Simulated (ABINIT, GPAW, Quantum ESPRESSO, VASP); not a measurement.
# One structure in several programs: CaSe (Fm-3m, 2 atoms in the cell)

Self-consistent single point.

```xyz
2
Lattice="0.0000 2.9600 2.9600 2.9600 0.0000 2.9600 2.9600 2.9600 0.0000" Properties=species:S:1:pos:R:3 pbc="T T T"
Ca     0.0000     0.0000     0.0000
Se     2.9600     2.9600     2.9600
```

Shared settings, as Quantum ESPRESSO writes them: occupations = smearing; smearing = fd; degauss = 0.00147 Ry; K_POINTS = automatic 5 5 5 0 0 0. Potentials and cutoffs stand in the table.

```json
[
 {"code": "ABINIT", "model": "LDA (PW92), norm-conserving pseudopotentials (PseudoDojo nc-sr-04 LDA standard)", "pressure (GPa)": "-3.31", "gap on the mesh (eV)": "2.000", "cutoff": "43 Ha"},
 {"code": "Quantum ESPRESSO", "model": "LDA (PZ), GBRV 1.5 ultrasoft (LDA) pseudopotentials", "pressure (GPa)": "-3.27", "gap on the mesh (eV)": "1.993", "cutoff": "40 Ry"},
 {"code": "VASP", "model": "LDA (PZ), VASP's LDA PAW potentials (set 64)", "pressure (GPa)": "–", "gap on the mesh (eV)": "1.984", "cutoff": "300 eV"},
 {"code": "GPAW", "model": "LDA (Perdew-Wang 92), GPAW PAW datasets LDA (gpaw-data 1.0.1)", "pressure (GPa)": "-3.03", "gap on the mesh (eV)": "2.017", "cutoff": "550 eV"}
]
```

A dash marks a value that a program does not give, or that is left out as unsure.

Gaps are read on the mesh.

The spread over the programs that give each value: pressure within 0.28 GPa; gap on the mesh within 0.033 eV.

The same LDA comes in different parametrisations, which differ slightly.

VASP's run is marked for a possible Pulay error in its stress at this cutoff; no cutoff test was made.

The starting cell has typed, rounded lattice constants, without a prior relaxation at this level.

Left out of this page: unnamed code, CP2K, PySCF, Elk and SIESTA (not drawn, or without a comparable value); FLEUR (with a known weakness of the program).
